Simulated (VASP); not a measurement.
# Si (a cell with a defect) in VASP: further runs, part 2 of 2

VASP 6.6.1.

## Step 3: Single point, PBE, collinear spin

Contents of INCAR:

```
SYSTEM = Si
ALGO = Normal ; EDIFF = 1E-6
ENCUT = 520 ; GGA = PE
ISIF = 2 ; ISMEAR = 0
ISPIN = 2 ; LASPH = .True.
LCHARG = .True. ; LELF = .True.
LORBIT = 11 ; LREAL = Auto
LVHAR = .True. ; LWAVE = .False.
MAGMOM = 0 0 0 0 0 0 0 0 0 0 0 0 0 0 0 0 0 0 0 0 0 0 0 0 0 0 0 0 0 0 0 0 0 0 0 0 0 0 0 0 0 0 0 0 0 0 0 0 0 0 0 0 0 0 0 0 0 0 0 1 0 0 0 ; NBANDS = 167
NELECT = 253.0 ; NELM = 150
PREC = Accurate ; SIGMA = 0.02
```

Contents of KPOINTS:

```
k-points
0
Gamma
  1 1 1
  0 0 0
```

Contents of POSCAR:

```
Si
1.0
   10.8600000000      0.0000000000      0.0000000000
    0.0000000000     10.8600000000      0.0000000000
    0.0000000000      0.0000000000     10.8600000000
Si
63
Direct
    0.4998669622     -0.0008933669     -0.0003096078
    0.6248915111      0.1249732546      0.1246347234
    0.7491612801      0.2508253204     -0.0006636423
    0.8750159838      0.3750889881      0.1246402475
    0.7502266889     -0.0002648687      0.2500707313
    0.8752321063      0.1246907150      0.3751025785
    0.0009918109     -0.0011364826     -0.0004667268
    0.1256385603      0.1244588542      0.1247212566
    0.2505184223      0.2504369641     -0.0002394966
    0.3758700393      0.3775323092      0.1223670697
    0.4926936300      0.5071507808     -0.0070901216
    0.6223573546      0.6241220097      0.1222766765
    0.7495525895      0.7493869970     -0.0002667798
    0.8754694296      0.8742445872      0.1247984139
    0.2507945830     -0.0013695800      0.2491915233
    0.3752164793      0.1245891239      0.3750796048
    0.4995907830      0.2505287886      0.2491484200
    0.6247335898      0.3751313644      0.3748157969
    0.7492686543      0.5002776372      0.2490600817
    0.8752991815      0.6246607836      0.3749818885
    0.4995178346     -0.0012420371      0.5011911337
    0.6248239200      0.1245837548      0.6254738981
    0.7501563953      0.2497383287      0.4999847701
    0.8753939899      0.3750128241      0.6254920346
    0.7492291879     -0.0012320421      0.7506240817
    0.8750664227      0.1247534619      0.8751009275
    0.0008847360      0.5000804161     -0.0003223295
    0.1282005770      0.6254170602      0.1221082632
    0.2575513257      0.7425477598     -0.0074204280
    0.3745766444      0.8718891100      0.1222034757
    0.0001765372      0.2496618031      0.2500352169
    0.1255029434      0.3751506228      0.3752516506
    0.2505943056      0.5001344158      0.2494692193
    0.3752497751      0.6247550242      0.3751992037
    0.4998045828      0.7493913213      0.2494549958
    0.6247569256      0.8744223801      0.3753056776
    0.0002325873     -0.0003464037      0.5001093835
    0.1257006182      0.1249076973      0.6254022141
    0.2508178594      0.2506379904      0.5008481708
    0.3745302333      0.3774946749      0.6278482215
    0.4998875067      0.5001003991      0.5008010492
    0.6225567537      0.6254743422      0.6277957139
    0.7494014505      0.7491444489      0.5007899816
    0.8750176699      0.8742573430      0.6254633815
    0.2506286369     -0.0009162647      0.7505002190
    0.3752063447      0.1248314051      0.8751503118
    0.4997995778      0.2504399295      0.7504186321
    0.6221857825      0.3777865973      0.8757416866
    0.7495753436      0.5001359665      0.7504010671
    0.8752325220      0.6247724150      0.8751087473
    0.0013028884      0.7489827794      0.2491535883
    0.1256432606      0.8742123879      0.3750048770
    0.0011150634      0.5003203013      0.5011014566
    0.1281174292      0.6239526811      0.6280726829
    0.2506301816      0.7492819733      0.5009463801
    0.3760153320      0.8716977972      0.6282007033
    0.0010956816      0.2504885993      0.7506405712
    0.1278980918      0.3774604048      0.8744101021
    0.2576739310      0.5069094233      0.7576198385
    0.4930787862      0.7420238699      0.7575749157
    0.6223648122      0.8719044302      0.8744256718
    0.0009021535      0.7493464036      0.7504702610
    0.1279228588      0.8720454243      0.8757840432
```

Potentials or basis: VASP PAW PBE potentials, release 64 (Si).

On the command line:

```
> cat potpaw_PBE.64/Si/POTCAR > POTCAR
> mpirun -np 1 vasp_gam > vasp.out
```

OUTCAR:

```text
SYSTEM = Si
   EDIFF = 1E-6
   ENCUT = 520
   GGA = PE
   ISIF = 2
   ISMEAR = 0
   ISPIN = 2
   LASPH = .True.
   LORBIT = 11
   LREAL = Auto
   NELECT = 253.0
   NELM = 150
   PREC = Accurate

 ion  position               nearest neighbor table
   1  0.500  0.999  1.000-  46 2.35  61 2.35  30 2.35   2 2.36
   2  0.625  0.125  0.125-  17 2.35   3 2.35   1 2.36   5 2.36
   3  0.749  0.251  0.999-   2 2.35   4 2.35  26 2.36  48 2.37
   4  0.875  0.375  0.125-  19 2.35   3 2.35  27 2.36  31 2.36
   5  0.750  1.000  0.250-   6 2.35  14 2.36   2 2.36  36 2.36
   6  0.875  0.125  0.375-  31 2.35   5 2.35  23 2.35  37 2.35
   7  0.001  0.999  1.000-  14 2.35   8 2.35  26 2.36  63 2.37
   8  0.126  0.124  0.125-   7 2.35  15 2.35   9 2.36  31 2.36
   9  0.251  0.250  1.000-  46 2.35  58 2.35  10 2.35   8 2.36
  10  0.376  0.378  0.122-  33 2.35   9 2.35  11 2.36  17 2.37
  11  0.493  0.507  0.993-  10 2.36  12 2.36  48 2.36
  12  0.622  0.624  0.122-  35 2.35  13 2.35  11 2.36  19 2.37
  13  0.750  0.749  1.000-  50 2.35  12 2.35  61 2.35  14 2.36
  14  0.875  0.874  0.125-   7 2.35  51 2.35  13 2.36   5 2.36
  15  0.251  0.999  0.249-  52 2.35   8 2.35  16 2.36  30 2.37
  16  0.375  0.125  0.375-  39 2.36  21 2.36  17 2.36  15 2.36
  17  0.500  0.251  0.249-   2 2.35  18 2.35  16 2.36  10 2.37
[... 39 lines left out ...]
  57  0.001  0.250  0.751-  24 2.35  38 2.35  26 2.36  58 2.37
  58  0.128  0.377  0.874-  27 2.35   9 2.35  59 2.36  57 2.37
  59  0.258  0.507  0.758-  58 2.36  40 2.36  54 2.36
  60  0.493  0.742  0.758-  42 2.36  61 2.36  56 2.36
  61  0.622  0.872  0.874-   1 2.35  13 2.35  60 2.36  25 2.37
  62  0.001  0.749  0.750-  50 2.35  54 2.35  63 2.35  44 2.36
  63  0.128  0.872  0.876-  45 2.35  62 2.35  29 2.36   7 2.37

  LATTYP: Found a simple cubic cell.
 ALAT       =    10.8600000000

  Lattice vectors:

 A1 = (  10.8600000000,   0.0000000000,   0.0000000000)
 A2 = (   0.0000000000,  10.8600000000,   0.0000000000)
 A3 = (   0.0000000000,   0.0000000000,  10.8600000000)

Analysis of symmetry for initial positions (statically):
=====================================================================
[... 438 lines left out ...]
 k-point     1 :       0.0000    0.0000    0.0000
  band No.  band energies     occupation
      1      -6.1950      1.00000
      2      -5.1497      1.00000
      3      -5.1496      1.00000
      4      -5.1280      1.00000
      5      -5.1279      1.00000
      6      -5.1276      1.00000
[... 130 lines left out ...]
    137       6.9469      0.00000
    138       6.9882      0.00000
 [bands above 138 left out]

------------------------ aborting loop because EDIFF is reached ----------------------------------------

  FORCE on cell =-STRESS in cart. coord.  units (eV):
  Direction    XX          YY          ZZ          XY          YZ          ZX
  --------------------------------------------------------------------------------------
  -------------------------------------------------------------------------------------
  Total       25.0806112     25.0712172     25.0514834     -0.0371495      0.0014612     -0.0729135
  in kB       31.3732293     31.3614783     31.3367933     -0.0464701      0.0018279     -0.0912072
  external PRESSURE =      31.3571670 kB  Pullay stress =       0.0000000 kB

 VOLUME and BASIS-vectors are now :
 -----------------------------------------------------------------------------
  energy-cutoff  :      520.00
  volume of cell :     1280.82
      direct lattice vectors                 reciprocal lattice vectors
    10.860000000  0.000000000  0.000000000     0.092081031  0.000000000  0.000000000
     0.000000000 10.860000000  0.000000000     0.000000000  0.092081031  0.000000000
     0.000000000  0.000000000 10.860000000     0.000000000  0.000000000  0.092081031

 POSITION                                       TOTAL-FORCE (eV/Angst)
 -----------------------------------------------------------------------------------
      5.42856     10.85030     10.85664         0.000414     -0.002529      0.003266
      6.78632      1.35721      1.35353         0.001302     -0.000778      0.000772
      8.13589      2.72396     10.85279         0.001834     -0.001043      0.002715
      9.50267      4.07347      1.35359        -0.001999     -0.001643      0.000594
      8.14746     10.85712      2.71577         0.002511     -0.005996      0.002967
      9.50502      1.35414      4.07361        -0.003115      0.001793     -0.001522
[... 55 lines left out ...]
      0.00980      8.13790      8.15011         0.003946      0.002296      0.001296
      1.38924      9.47041      9.51101        -0.001963      0.002417     -0.005045
 -----------------------------------------------------------------------------------
    total drift:                               -0.009999      0.006139     -0.009466

  FREE ENERGIE OF THE ION-ELECTRON SYSTEM (eV)
  ---------------------------------------------------
  free  energy   TOTEN  =      -325.7955532019 eV

  energy  without entropy=     -325.7955532019  energy(sigma->0) =     -325.79555320

 total charge

# of ion       s       p       d       tot
------------------------------------------
    1        0.740   0.962   0.000   1.702
    2        0.738   0.961   0.000   1.700
    3        0.744   0.950   0.000   1.694
    4        0.738   0.961   0.000   1.700
    5        0.740   0.958   0.000   1.698
    6        0.739   0.962   0.000   1.700
[... 55 lines left out ...]
   62        0.740   0.962   0.000   1.702
   63        0.740   0.951   0.000   1.692
--------------------------------------------------
tot         46.863  59.857   0.000 106.719

 magnetization (x)

# of ion       s       p       d       tot
------------------------------------------
    1        0.001   0.001   0.000   0.002
    2       -0.000   0.004   0.000   0.004
    3        0.002   0.013   0.000   0.015
    4       -0.000   0.004   0.000   0.004
    5        0.000   0.003   0.000   0.003
    6       -0.000  -0.001   0.000  -0.001
[... 55 lines left out ...]
   62        0.001   0.001   0.000   0.002
   63        0.001   0.015   0.000   0.016
--------------------------------------------------
tot          0.237   0.900   0.000   1.137
```

OSZICAR:

```text
N       E                     dE             d eps       ncg     rms          rms(c)
DAV:   1     0.127380462314E+04    0.12738E+04   -0.10973E+05   668   0.133E+03
DAV:   2    -0.162707324032E+03   -0.14365E+04   -0.13539E+04   866   0.215E+02
DAV:   3    -0.326689142054E+03   -0.16398E+03   -0.15764E+03   832   0.627E+01
DAV:   4    -0.331870747414E+03   -0.51816E+01   -0.51121E+01   784   0.133E+01
DAV:   5    -0.332010966550E+03   -0.14022E+00   -0.13975E+00   808   0.238E+00    0.275E+01
DAV:   6    -0.327543314680E+03    0.44677E+01   -0.34304E+00   744   0.283E+00    0.169E+01
DAV:   7    -0.325515463671E+03    0.20279E+01   -0.65699E+00   736   0.413E+00    0.280E+00
DAV:   8    -0.325757402495E+03   -0.24194E+00   -0.60764E-01   752   0.144E+00    0.110E+00
DAV:   9    -0.325779754262E+03   -0.22352E-01   -0.58753E-02   808   0.420E-01    0.624E-01
DAV:  10    -0.325788940589E+03   -0.91863E-02   -0.17298E-02   808   0.227E-01    0.329E-01
DAV:  11    -0.325793782624E+03   -0.48420E-02   -0.47997E-03   744   0.126E-01    0.165E-01
DAV:  12    -0.325795123948E+03   -0.13413E-02   -0.99437E-04   736   0.663E-02    0.879E-02
DAV:  13    -0.325795495517E+03   -0.37157E-03   -0.43386E-04   752   0.415E-02    0.299E-02
DAV:  14    -0.325795541626E+03   -0.46109E-04   -0.52263E-05   760   0.148E-02    0.127E-02
DAV:  15    -0.325795549201E+03   -0.75751E-05   -0.92095E-06   792   0.646E-03    0.662E-03
DAV:  16    -0.325795551877E+03   -0.26756E-05   -0.22631E-06   536   0.314E-03    0.259E-03
DAV:  17    -0.325795553063E+03   -0.11866E-05   -0.61075E-07   424   0.161E-03    0.150E-03
DAV:  18    -0.325795553202E+03   -0.13861E-06   -0.10896E-07   424   0.837E-04
   1 F= -.32579555E+03 E0= -.32579555E+03  d E =-.691014E-11  mag=     3.0000
```

stdout:

```text
POSCAR found type information on POSCAR Si
 POSCAR found :  1 types and      63 ions
 scaLAPACK will be used
 LDA part: xc-table for (Slater+PW92), standard interpolation
 POSCAR, INCAR and KPOINTS ok, starting setup
 FFT: planning ... GRIDC
 FFT: planning ... GRID_SOFT
 FFT: planning ... GRID
 WAVECAR not read
 entering main loop
 the old and the new charge density differ
 old charge density:   252.00000 new  253.00000
    0.275E+01
```

Run time: 16 min. Hardware: 1 thread of AMD EPYC 7R43 (Zen 3), shared host; peak memory 1.4 GiB.

What came out:

```yaml
Free_energy: -325.7956 eV
Largest_force: 0.015 eV/Å
Net_moment: 3.00 μB per cell
Site_moments: Si +0.00, +0.01, -0.00, +0.02, +0.16 (each value once) μB
Valence_electrons_inside_the_program's_atomic_spheres: Si 1.70, 1.69, 1.65 (each value once)
```

Forces on the atoms (eV/Å):
```
Si   0.000 -0.003  0.003
Si   0.001 -0.001  0.001
Si   0.002 -0.001  0.003
Si  -0.002 -0.002  0.001
Si   0.003 -0.006  0.003
Si  -0.003  0.002 -0.002
Si   0.000  0.002  0.002
Si   0.000 -0.001 -0.002
Si   0.003  0.002  0.003
Si  -0.006 -0.005  0.002
Si   0.006 -0.002  0.000
Si   0.003  0.000  0.002
Si  -0.002  0.000  0.002
Si  -0.001 -0.001 -0.002
Si   0.002  0.007  0.001
Si  -0.005  0.003  0.000
Si   0.001 -0.001  0.002
Si   0.004 -0.002  0.001
Si   0.003  0.004  0.006
Si  -0.005 -0.002  0.001
Si   0.004  0.000 -0.003
Si  -0.001 -0.001 -0.002
Si   0.005 -0.004  0.003
Si  -0.003  0.002 -0.002
Si   0.004  0.002  0.003
Si   0.000 -0.001 -0.006
Si   0.004  0.003  0.005
Si  -0.002 -0.005  0.002
Si  -0.005  0.003  0.005
Si   0.000  0.002  0.002
Si   0.006 -0.003  0.003
Si  -0.001  0.000 -0.002
Si   0.001  0.000 -0.002
Si  -0.006  0.000 -0.007
Si   0.003 -0.001 -0.002
Si   0.000  0.002 -0.002
Si   0.003 -0.001  0.003
Si  -0.001 -0.002  0.001
Si  -0.001  0.002  0.001
Si  -0.002  0.001 -0.001
Si   0.001  0.001  0.004
Si   0.004 -0.008 -0.005
Si  -0.002  0.002  0.002
Si  -0.001  0.001  0.000
Si   0.000 -0.004  0.000
Si  -0.003 -0.002 -0.006
Si   0.004  0.003  0.006
Si   0.004 -0.004 -0.007
Si  -0.003 -0.001  0.005
Si  -0.006 -0.002 -0.004
Si  -0.002  0.004  0.000
Si   0.001 -0.003 -0.002
Si   0.000  0.000  0.000
Si   0.000  0.000 -0.001
Si   0.000  0.005  0.001
Si  -0.007  0.001 -0.002
Si   0.001  0.001  0.002
Si   0.003 -0.001 -0.002
Si  -0.009 -0.003 -0.009
Si  -0.002  0.014 -0.004
Si   0.003 -0.002 -0.001
Si   0.004  0.002  0.001
Si  -0.002  0.002 -0.005
```

Levels at points of the mesh, in eV from the Fermi level:
Spin up:
| k point | band 126 | band 127 | band 128 | band 129 | band 130 | band 131 |
| --- | --- | --- | --- | --- | --- | --- |
| (0.00, 0.00, 0.00) | -0.09 | -0.09 | -0.09 | 0.13 | 0.13 | 0.18 |
Spin down:
```tsv
k point	band 122	band 123	band 124	band 125	band 126	band 127	band 128	band 129
(0.00, 0.00, 0.00)	-1.68	-0.79	-0.79	-0.79	0.16	0.16	0.16	0.16
```

Caveat: the k points lie up to 0.58 Å⁻¹ apart; the cell carries a net charge on a neutralising background, which shifts energy and pressure; the cell is charged against a uniform background, so pressure and absolute levels hang on convention.
